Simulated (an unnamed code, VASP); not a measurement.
**One calculation of H, two programs**

```xyz
2
Lattice="10.0000 0.0000 0.0000 0.0000 10.0000 0.0000 0.0000 0.0000 10.0000" Properties=species:S:1:pos:R:3 pbc="T T T"
H     5.0000    5.0000    4.6500
H     5.0000    5.0000    5.3500
```

Alike in both runs: task single point; functional PBE; dispersion D3(BJ); k mesh 1 × 1 × 1; occupations gaussian, width 0.02 eV; no spin polarisation.

|  | VASP | unnamed code |
| --- | --- | --- |
| version | VASP 6.6.1 | unnamed code |
| potentials or method | VASP PAW PBE potentials, release 64 (H) | scalar-relativistic, plane waves, PAW |
| plane-wave cutoff (eV) | 400 | 420 |
| valence electrons in the cell | 2 | 2 |

|  | VASP | unnamed code | unnamed code less VASP |
| --- | --- | --- | --- |
| gap on the k mesh at the Fermi level (eV) | 10.38 | 10.39 | +0.008 |

Time and hardware:

|  | VASP | unnamed code |
| --- | --- | --- |
| wall time | not given | 0.56 s |
| run on | 1 core | 8 threads |
| processor | Intel Xeon 8259CL | Intel Xeon 6975P-C (Granite Rapids) |
| launch command | `mpirun -np 1 vasp_gam > vasp.out` | `dft run input.yaml --threads 8 --pin off --max-ram 32768MiB --backend cpu --events-out ev --progress --plain --runs-dir out` |

Each run was timed once on a shared host, so it is rough. A run may also have computed things that aren't shown. The unnamed code was a development build. These times show the scale of the cost.
